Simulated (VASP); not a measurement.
These are PBE GGA, VASP's PBE PAW potentials (set 64) (plane waves; VASP) values and carry that method's errors.

The input files of a VASP run:

File KPOINTS:
```
Automatic mesh
0
Gamma
8 8 8
0 0 0
```

### POSCAR
```
Rb
1
   -2.8073410000     2.8831920000     2.7872310000
    2.8073410000    -2.8831920000     2.7872310000
    2.8073410000     2.8831920000    -2.7872310000
Rb
1
Direct
  0.0000000000   0.0000000000   0.0000000000
```

### INCAR
```
ISIF = 2
LMAXMIX = 4
ENCUT = 400   ! plane-wave cut-off (eV)
LREAL = .False.   ! projection in real space or not
GGA = PE
SIGMA = 0.1
LASPH = .True.
LCHARG = .False.
EDIFF = 1E-6
ALGO = Normal
LWAVE = .False.
ISMEAR = 1   ! Methfessel-Paxton
NELM = 100
PREC = Accurate
SYSTEM = Rb
```

POTCAR, in this order: Rb_sv (PBE.64 set). Program: vasp_std.

The resulting files:

OSZICAR:
```
       N       E                     dE             d eps       ncg     rms          rms(c)
DAV:   1     0.410030459315E+02    0.41003E+02   -0.29354E+03  1520   0.661E+02
DAV:   2     0.126537586651E+01   -0.39738E+02   -0.39206E+02  1680   0.131E+02
DAV:   3    -0.872427417781E+00   -0.21378E+01   -0.21269E+01  2048   0.343E+01
DAV:   4    -0.927860605094E+00   -0.55433E-01   -0.55317E-01  2512   0.482E+00
DAV:   5    -0.928188414946E+00   -0.32781E-03   -0.32781E-03  2336   0.277E-01    0.119E+00
DAV:   6    -0.928768616032E+00   -0.58020E-03   -0.18199E-03  2392   0.292E-01    0.715E-01
DAV:   7    -0.929636818101E+00   -0.86820E-03   -0.33206E-03  2048   0.387E-01    0.452E-02
DAV:   8    -0.929749690839E+00   -0.11287E-03   -0.12725E-04  2128   0.108E-01    0.157E-02
DAV:   9    -0.929757467394E+00   -0.77766E-05   -0.69166E-06  2640   0.226E-02    0.446E-03
DAV:  10    -0.929756991863E+00    0.47553E-06   -0.26791E-06  2064   0.106E-02
   1 F= -.92975699E+00 E0= -.92929739E+00  d E =-.137881E-02
```

File OUTCAR:
```
------------------------ aborting loop because EDIFF is reached ----------------------------------------
  FORCE on cell =-STRESS in cart. coord.  units (eV):
  Direction    XX          YY          ZZ          XY          YZ          ZX
  --------------------------------------------------------------------------------------
  Total        0.0080039      0.0432147      0.0075363      0.0000000      0.0000000     -0.0000000
  in kB        0.1421055      0.7672558      0.1338034      0.0000000      0.0000000     -0.0000000
  external PRESSURE =       0.3477216 kB  Pullay stress =       0.0000000 kB
  volume of cell :       90.24
      direct lattice vectors                 reciprocal lattice vectors
    -2.807341000  2.883192000  2.787231000     0.000000000  0.173418905  0.179389509
     2.807341000 -2.883192000  2.787231000     0.178104477  0.000000000  0.179389509
     2.807341000  2.883192000 -2.787231000     0.178104477  0.173418905  0.000000000
 POSITION                                       TOTAL-FORCE (eV/Angst)
 -----------------------------------------------------------------------------------
      0.00000      0.00000      0.00000         0.000000     -0.000000     -0.000000
 -----------------------------------------------------------------------------------
    total drift:                                0.000000      0.000000     -0.000000
  FREE ENERGIE OF THE ION-ELECTRON SYSTEM (eV)
  ---------------------------------------------------
  free  energy   TOTEN  =        -0.9297569919 eV

  energy  without entropy=       -0.9283781794  energy(sigma->0) =       -0.92929739
```
(Selected blocks of OUTCAR.)

The compound is Rb in the bcc structure. The cell was not relaxed at this level, and the lattice is strained from cubic to body-centred orthorhombic (Immm). The 8×8×8 mesh is coarse for the stress of so soft a metal: the longest axis, y, shows the highest pressure, opposite to the elastic response of stable bcc Rb, so the differences between the stress components should not be taken as converged.
